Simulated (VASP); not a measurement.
H on the O site in a 96-atom supercell of HfO2 (space group P2_1/c). These are HSE06 screened hybrid, VASP's PBE PAW potentials (set 64) (plane waves; VASP) values and carry that method's errors. Settings: PREC = Normal, LREAL = Auto, EDIFF = 1E-5, 400 eV cut-off, 1×1×1 Γ-centred mesh, Gaussian smearing of 0.050 eV, potentials Hf O H.

The supercell is sampled at Γ alone, which is coarse: total energies, pressure and levels can be off, energies of defects by several tenths of an eV. Unless said otherwise, spin-orbit coupling is left out, though it shifts the bands of the heavy elements here. The run has a spin-polarised start.

The cell is small, and no image-charge or alignment corrections are applied, so charged states are rough. Cells without a magnetic element ran without spin where the electron count is even or the host is a metal, so triplet states are missed. The geometries are those relaxed with PBE.

```tsv
charge q	E(defect, q) − E(host) (eV)
+1	2.463
0	9.632
```

In the host supercell the valence-band maximum lies at 2.192 eV and the gap is 5.50 eV.

### Question
With the elements' solids or diatomic molecules as reservoirs (μ(O) = -7.001 eV, μ(H) = -3.914 eV), what is the formation energy of the neutral defect?

### Answer
E_f = 9.632 − (-3.914) + (-7.001) = 6.54 eV.

### Question
Which of these charge states are stable as the Fermi level moves from the valence to the conduction band, and where are the transition levels above the valence-band maximum?

### Answer
With E_f(q) = E(q) − E(host) + q(E_VBM + E_F) + const, the lowest state runs +1 → 0, with ε(+1/0) = 4.98 eV. Negative states are not part of this set.

Runs of the series that failed, ran out of time, didn't relax or are held back are left out.

The cell's shape comes from a PBE relaxation. The total moment is imposed (NUPDOWN), so this need not be the lowest spin state.
